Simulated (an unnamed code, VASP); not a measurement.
# Cross-check of Si2MoN4 between VASP and the unnamed code, part 2 of 2

One calculation is typed for both programs; each brings its own data sets. How far apart do they land? The cell is taken from a series of runs on this material, whose earlier steps may have relaxed, scaled, displaced or heated it; both programs get it as it stands.

VASP 6.6.1 and the unnamed code.

So far: Starting point; VASP: single point, PBE, spin-orbit coupling.

**3. The unnamed code: single point, PBE, spin-orbit coupling**

Level of this step: the unnamed code beside VASP: Kohn-Sham DFT, plane waves, PBE, spin-orbit coupling (unnamed code).

The unnamed code runs on its PAW fully relativistic soft_1 files.

The same cell, functional and mesh now go to the unnamed code, which takes its cutoff from its data sets.

Input file input.yaml:

```yaml
crystal:
  lattice:
    - [2.8930144177, 0.0, 0.0]
    - [-1.4465072088, 2.5054239792, 0.0]
    - [0.0, 0.0, 57.9]
  atoms:
    - { symbol: Mo, position: [0.0, 0.0, 0.4104804936] }
    - { symbol: "N", position: [0.3333333333, 0.6666666667, 0.4319520247] }
    - { symbol: "N", position: [0.3333333333, 0.6666666667, 0.3890019749] }
    - { symbol: Si, position: [0.3333333333, 0.6666666667, 0.4619885964] }
    - { symbol: Si, position: [0.3333333333, 0.6666666667, 0.3589549054] }
    - { symbol: "N", position: [0.6666666667, 0.3333333333, 0.4707827309] }
    - { symbol: "N", position: [0.6666666667, 0.3333333333, 0.3501284131] }
    - { symbol: Mo, position: [0.0, 0.0, 0.5895195064] }
    - { symbol: "N", position: [0.3333333333, 0.6666666667, 0.6109980251] }
    - { symbol: "N", position: [0.3333333333, 0.6666666667, 0.5680479753] }
    - { symbol: Si, position: [0.3333333333, 0.6666666667, 0.6410450946] }
    - { symbol: Si, position: [0.3333333333, 0.6666666667, 0.5380114036] }
    - { symbol: "N", position: [0.6666666667, 0.3333333333, 0.6498715869] }
    - { symbol: "N", position: [0.6666666667, 0.3333333333, 0.5292172691] }
  periodic: [true, true, false]
kpoints:
  mp_grid: { grid: [9, 9, 1] }
  band_path:
    path: [[0.0, 0.0, 0.0], [0.5, 0.0, 0.0], [0.3333333333, 0.3333333333, 0.0]]
    npoints: 1
hamiltonian:
  xc: pbe
  pseudopotentials: { kind: paw_fr, paw: { folder: soft_1 } }
scf:
  occupations: { method: fixed }
  n_extra_bands: 16
magnetization:
  noncollinear: true
  spin_orbit: true
output:
  eigenvalues: true
  forces: true
  stress: true
```

On the command line:

```
dft run input.yaml --threads 8 --pin off --max-ram 17510MiB --backend cpu --events-out ev --progress --plain --runs-dir out
```

Numbers of over 12 decimals in the logs are rounded to 6 here.

What it wrote:

```text
scf.n_extra_bands = 16 over 84 filled bands (N_el = 84.0): the run solves 100 bands
Engine: dft, aarch64-unknown-linux-gnu
Pseudopotentials: kind: paw_fr
Pseudopotential: Mo, paw, valence charge 14, recommended cutoff 420 eV (normal), soft_1/Mo.paw
Pseudopotential: N, paw, valence charge 5, recommended cutoff 420 eV (normal), soft_1/N.paw
Pseudopotential: Si, paw, valence charge 4, recommended cutoff 420 eV (normal), soft_1/Si.paw
Functional definition: PBE
  parameter kappa = 0.804
  parameter beta = 0.066725
  exchange = pbe_x(kappa = kappa, mu = beta*pi^2/3)
  correlation = pbe_c(beta = beta)
non-collinear run that drives no moment, with spin-orbit: no starting moment large enough to seed its density (crystal.atoms[].spin), no starting occupations that ask for one, no magnetisation constraint and no magnetic field, so the semilocal B_xc is pinned to zero
Crystal: 14 atoms, lattice volume = 419.672 Å³
Basis set: ecut = 420 eV, 8173 PW (Γ), exchange–correlation on 40×40×800 points (8 copies of the dense FFT grid, shifted against one another)
Bands: 100, of which v1, the nominal top of the filled ones, is band 84 counted from 1 (83 counted from 0)
Symmetry: 12 space group operations + 12 with time reversal
Magnetic group: BNS 187.210 (UNI 1440), of the structure as read, at distance tolerance 7.5e-5 Å
k-points: 12 of 81 (time reversal used)
Projection manifold: j_resolved (fully-relativistic pseudo-atomic orbitals)
Non-local potential: Mo, projectors of the file, resolved by j, l = 0: 3, l = 1: 4, l = 2: 4, l = 3: 2
Non-local potential: N, projectors of the file, resolved by j, l = 0: 2, l = 1: 4, l = 2: 2
Non-local potential: Si, projectors of the file, resolved by j, l = 0: 2, l = 1: 4, l = 2: 2
PAW form: soft (Blöchl's): semilocal exchange-correlation on the pseudo side does not see the compensation charge
PAW one-centre angular grid: Mo, 590 points (default); XC on 64 Gauss nodes
PAW one-centre angular grid: N, 110 points (default); XC on 64 Gauss nodes
PAW one-centre angular grid: Si, 110 points (default); XC on 64 Gauss nodes
Initial density: superposition of atomic densities (neutral atoms: chi_scale 0, normalization atom)
Initial wavefunctions: pseudopotential atomic-orbital guess
Functional: x = pbe(κ = 0.804, μ = 0.219515), c = pbe(β = 0.066725)
SCF iter   1: F=—  HF=-15562.054016 eV  |F-HF|=—  |Δ(HF+E_count)|=         —  Δρ=1.21e-1  dr2=7.32e1  dr2_m=0.00e0 (ungated)  ethr=3.10e-3  |M|=0.00e0 ∫|m|=0.00e0 μB  |m|>n=0.0e0 m-floor=0.0e0 τ_xc=0.0e0  β_m=0.30  ⟨swp⟩=8.4  Hψ=8562  notcnv=0  defer=136
preconditioner: auto → Resta (q_TF=auto, 2.087 Å⁻¹)  ε∞=2.3  [insulator: Δε(μ)=1.965 eV  Ē_g=13.032 eV  n_scr=38 (ndim 8)  ℏωp=14.9 eV  f_vac=0.638  ε∞_Penn≈2.3  vacuum switching on, ρ_ref=1.2e-2 e/Å³]
spin=Noncollinear: Resta preconditioning applied to the charge; magnetization (m_x, m_y, m_z) channels mix plain (no charge-response kernel on spin).
SCF iter   2: F=—  HF=-15544.196601 eV  |F-HF|=—  |Δ(HF+E_count)|=    1.79e1  Δρ=4.00e-2  dr2=6.59e0  dr2_m=0.00e0 (ungated)  ethr=3.10e-3  |M|=0.00e0 ∫|m|=0.00e0 μB  |m|>n=0.0e0 m-floor=0.0e0 τ_xc=0.0e0  β_m=0.34  ⟨swp⟩=5.9  Hψ=4234  notcnv=0  defer=131
SCF iter   3: F=—  HF=-15542.717904 eV  |F-HF|=—  |Δ(HF+E_count)|=    1.48e0  Δρ=2.21e-2  dr2=1.30e0  dr2_m=0.00e0 (ungated)  ethr=3.10e-3  |M|=0.00e0 ∫|m|=0.00e0 μB  |m|>n=0.0e0 m-floor=0.0e0 τ_xc=0.0e0  β_m=0.51  ⟨swp⟩=3.0  Hψ=2642  notcnv=0  defer=122
SCF iter   4: F=—  HF=-15542.533766 eV  |F-HF|=—  |Δ(HF+E_count)|=   1.84e-1  Δρ=7.05e-3  dr2=1.28e-1  dr2_m=0.00e0 (ungated)  ethr=1.55e-3  |M|=0.00e0 ∫|m|=0.00e0 μB  |m|>n=0.0e0 m-floor=0.0e0 τ_xc=0.0e0  β_m=0.57  ⟨swp⟩=3.8  Hψ=2431  notcnv=0  defer=132
SCF iter   5: F=—  HF=-15542.535079 eV  |F-HF|=—  |Δ(HF+E_count)|=   1.31e-3  Δρ=1.94e-3  dr2=1.76e-2  dr2_m=0.00e0 (ungated)  ethr=1.53e-4  |M|=0.00e0 ∫|m|=0.00e0 μB  |m|>n=0.0e0 m-floor=0.0e0 τ_xc=0.0e0  β_m=0.53  ⟨swp⟩=4.6  Hψ=2931  notcnv=0  defer=144
SCF iter   6: F=—  HF=-15542.534102 eV  |F-HF|=—  |Δ(HF+E_count)|=   9.77e-4  Δρ=5.88e-4  dr2=1.64e-3  dr2_m=0.00e0 (ungated)  ethr=2.09e-5  |M|=0.00e0 ∫|m|=0.00e0 μB  |m|>n=0.0e0 m-floor=0.0e0 τ_xc=0.0e0  β_m=0.65  ⟨swp⟩=4.7  Hψ=2781  notcnv=0  defer=144
SCF iter   7: F=—  HF=-15542.534829 eV  |F-HF|=—  |Δ(HF+E_count)|=   7.27e-4  Δρ=4.85e-4  dr2=4.19e-3  dr2_m=0.00e0 (ungated)  ethr=1.95e-6  |M|=0.00e0 ∫|m|=0.00e0 μB  |m|>n=0.0e0 m-floor=0.0e0 τ_xc=0.0e0  β_m=0.65  ⟨swp⟩=4.5  Hψ=3306  notcnv=0  defer=144
SCF iter   8: F=—  HF=-15542.534513 eV  |F-HF|=—  |Δ(HF+E_count)|=   3.16e-4  Δρ=1.37e-4  dr2=1.12e-4  dr2_m=0.00e0 (ungated)  ethr=1.95e-6  |M|=0.00e0 ∫|m|=0.00e0 μB  |m|>n=0.0e0 m-floor=0.0e0 τ_xc=0.0e0  β_m=0.80  ⟨swp⟩=3.9  Hψ=2014  notcnv=0  defer=144
SCF iter   9: F=—  HF=-15542.534523 eV  |F-HF|=—  |Δ(HF+E_count)|=   9.87e-6  Δρ=8.21e-5  dr2=5.26e-5  dr2_m=0.00e0 (ungated)  ethr=1.33e-7  |M|=0.00e0 ∫|m|=0.00e0 μB  |m|>n=0.0e0 m-floor=0.0e0 τ_xc=0.0e0  β_m=0.70  ⟨swp⟩=3.9  Hψ=3167  notcnv=0  defer=144
SCF iter  10: F=—  HF=-15542.534402 eV  |F-HF|=—  |Δ(HF+E_count)|=   1.21e-4  Δρ=3.47e-5  dr2=8.77e-6  dr2_m=0.00e0 (ungated)  ethr=6.26e-8  |M|=0.00e0 ∫|m|=0.00e0 μB  |m|>n=0.0e0 m-floor=0.0e0 τ_xc=0.0e0  β_m=0.85  ⟨swp⟩=2.4  Hψ=1554  notcnv=0  defer=140
SCF iter  11: F=-15542.534401 eV  HF=-15542.534401 eV  |F-HF|=1.14e-8  |Δ(HF+E_count)|=   7.01e-7  Δρ=4.10e-6  dr2=4.76e-8  dr2_m=0.00e0 (ungated)  ethr=1.19e-10  |M|=0.00e0 ∫|m|=0.00e0 μB  |m|>n=0.0e0 m-floor=0.0e0 τ_xc=0.0e0  ⟨swp⟩=24.6  Hψ=11980  notcnv=0
SCF 1 converged in 11 iterations: F = -15542.534401 eV  dr2 = 4.76e-8
  greatest PAW one-centre occupation: 0.999 electrons in one spin orbital (limit 2), on the Mo atom at site 7 (counted from 0), in its partial waves of l = 0
NSCF: frozen V_eff on 3 k-points
SCF converged after 11 iterations
Magnetization: |M| = 0.0000 μB,  M = (+0.0000, +0.0000, +0.0000) μB
Absolute magnetization: 0.0000 μB (∫|m|)
  site 0: m = (+0.0000, +0.0000, +0.0000) μB, |m| = 0.0000 μB  (R = 0.86 Å)
  site 1: m = (+0.0000, +0.0000, +0.0000) μB, |m| = 0.0000 μB  (R = 0.72 Å)
  site 2: m = (+0.0000, +0.0000, +0.0000) μB, |m| = 0.0000 μB  (R = 0.72 Å)
  site 3: m = (+0.0000, +0.0000, +0.0000) μB, |m| = 0.0000 μB  (R = 0.72 Å)
  site 4: m = (+0.0000, +0.0000, +0.0000) μB, |m| = 0.0000 μB  (R = 0.72 Å)
  site 5: m = (+0.0000, +0.0000, +0.0000) μB, |m| = 0.0000 μB  (R = 0.72 Å)
  site 6: m = (+0.0000, +0.0000, +0.0000) μB, |m| = 0.0000 μB  (R = 0.72 Å)
  site 7: m = (+0.0000, +0.0000, +0.0000) μB, |m| = 0.0000 μB  (R = 0.86 Å)
  site 8: m = (+0.0000, +0.0000, +0.0000) μB, |m| = 0.0000 μB  (R = 0.72 Å)
  site 9: m = (+0.0000, +0.0000, +0.0000) μB, |m| = 0.0000 μB  (R = 0.72 Å)
  site 10: m = (+0.0000, +0.0000, +0.0000) μB, |m| = 0.0000 μB  (R = 0.72 Å)
  site 11: m = (+0.0000, +0.0000, +0.0000) μB, |m| = 0.0000 μB  (R = 0.72 Å)
  site 12: m = (+0.0000, +0.0000, +0.0000) μB, |m| = 0.0000 μB  (R = 0.72 Å)
  site 13: m = (+0.0000, +0.0000, +0.0000) μB, |m| = 0.0000 μB  (R = 0.72 Å)
Free energy (F): -15542.534401 eV
Harris-Foulkes:  -15542.534401 eV  (|F-HF|=1.14e-8)
Internal energy: -15542.534401 eV  (E = F + TS)
E sigma→0 (E₀):  -15542.534401 eV
Fermi energy:    -5.347760 eV
--- Per-component energies (eV) ---
  E_band       = -1629.923674
  E_kinetic    = 2075.138640
  E_local      = -706937.371079  (includes V_loc(G=0)·N_el)
  E_nonlocal   = 656.283376
  E_hartree    = 352155.311382
  E_xc         = -1063.910469
  E_vxc        = -1246.806275  (∫ρ·V_xc dr)
  E_paw        = -9496.694119  (= ΣΔE_a)
  E_vpaw       = -487.776190  (= ΣTr[D̂ρ^β])
  E_aug_tail   = 0.007265  (compensation charges beyond the density's cutoff)
  E_ewald      = 347068.700602
  E_smearing   = -0.000000  (= −TS)
  E_closure    = -0.000000  (closes the sum)
  Σ components = -15542.534401   (vs F -15542.534401, Δ=0.00e0)
--- Forces (eV/Å), atoms counted from 1 ---
  atom   1  Mo     0.00000000     0.00000000    -0.01096565
  atom   2  N      0.00000000     0.00000000     0.00339445
  atom   3  N      0.00000000     0.00000000    -0.00861524
  atom   4  Si     0.00000000     0.00000000     0.05026063
  atom   5  Si     0.00000000     0.00000000    -0.13390202
  atom   6  N     -0.00000000    -0.00000000     0.02652834
  atom   7  N     -0.00000000    -0.00000000    -0.06787447
  atom   8  Mo     0.00000000     0.00000000     0.01096565
  atom   9  N      0.00000000     0.00000000     0.00861524
  atom  10  N      0.00000000     0.00000000    -0.00339445
  atom  11  Si     0.00000000     0.00000000     0.13390202
  atom  12  Si     0.00000000     0.00000000    -0.05026063
  atom  13  N     -0.00000000    -0.00000000     0.06787447
  atom  14  N      0.00000000    -0.00000000    -0.02652834
  max |Σ_I F_I| component: 1.45e-15 eV/Å
--- 2D stress c σ (N/m, compression-positive) ---
        8.837854       0.000000       0.000000
        0.000000       8.837854       0.000000
        0.000000       0.000000       0.000000
  P = ½ c Tr σ = 8.8379 N/m
--- Band table (eV; the first three rows and the last of 12) ---
  k-point 0: bands = [... 80 lower, -5.4101, -5.4101, -5.3478, -5.3478, -2.6129, -2.6129, -2.6126, -2.6126, ... 12 higher]
  k-point 1: bands = [... 80 lower, -5.6462, -5.6462, -5.6186, -5.6186, -2.7735, -2.7735, -2.7203, -2.7203, ... 12 higher]
  k-point 2: bands = [... 80 lower, -6.3486, -6.3486, -6.3397, -6.3397, -2.7116, -2.7116, -2.6833, -2.6833, ... 12 higher]
  k-point 11: bands = [... 80 lower, -5.7761, -5.7515, -5.6458, -5.6235, -3.5985, -3.5985, -3.5957, -3.5957, ... 12 higher]
```

The job ended after 53 s (8 threads of Arm Neoverse V2, shared host; peak memory 6.1 GiB).

Reading the cycles: dr2 is the Hartree energy of the density residual (eV), the measure of convergence; HF is the Harris–Foulkes estimate of the energy, which meets the free energy F at convergence.

**4. Differences**

Known differences besides the potentials themselves: spin-orbit coupling enters by fully relativistic files in the unnamed code and inside the spheres in VASP; fixed occupations in the unnamed code, narrow Gaussian smearing in VASP; the unnamed code cuts the interaction across the vacuum, VASP repeats the sheet with a dipole correction (LDIPOL); the cutoff is 420 eV in the unnamed code and 520 eV in VASP. Total energies have different zeros and are not compared.

The two programs side by side:

```tsv
quantity	unnamed code	VASP	difference
gap on the k mesh (eV)	1.749	1.752	-0.003
```

Forces on 9 of the 14 atoms, those with the largest forces and the largest differences (eV/Å; atoms numbered as in POSCAR):

```tsv
atom	unnamed code x, y, z	VASP x, y, z
N4	0.000, 0.000, -0.009	0.000, 0.000, -0.050
N6	0.000, 0.000, -0.068	0.000, 0.000, -0.053
N7	0.000, 0.000, 0.009	0.000, 0.000, 0.050
N8	0.000, 0.000, -0.003	0.000, 0.000, -0.044
N9	0.000, 0.000, 0.068	0.000, 0.000, 0.053
Si11	0.000, 0.000, 0.050	0.000, 0.000, 0.062
Si12	0.000, 0.000, -0.134	0.000, 0.000, -0.146
Si13	0.000, 0.000, 0.134	0.000, 0.000, 0.146
Si14	0.000, 0.000, -0.050	0.000, 0.000, -0.062
```

The forces differ by 14 meV/Å r.m.s., which is 35.4 % of the r.m.s. force of 0.039 eV/Å (both taken over all components). A gap on the mesh is an upper bound, since the band edges may lie between its points. Where the cell holds vacuum, a pressure given here is an average over it and none of the material.

**5. What came out**

| Quantity | Value |
| --- | --- |
| r.m.s. force difference (single point, PBE, spin-orbit coupling) | 14 meV/Å |

**Reading.** The r.m.s. force difference is 14 meV/Å (single point, PBE, spin-orbit coupling), beyond the 12 meV/Å picked in this series as the mark of a large difference. What causes the difference of the single point, PBE, spin-orbit coupling pair stays open here. How closely two codes agree says nothing of how well the functional describes the real material.

[Lines on the potential files, build, host, timing and source positions are cut from VASP's logs without a mark.]

[Logs are printed without paths, hosts, clocks, repeated set-up lines and the standing remarks that a program may print on its own settings, such as how far it seeks lower states.]

[Hosts, paths, dates, database ids (printed as entryN), source tags and the programs' standing remarks are cut or masked in the printed files.]

[VASP runs that did not converge can be left out without a line of their own.]
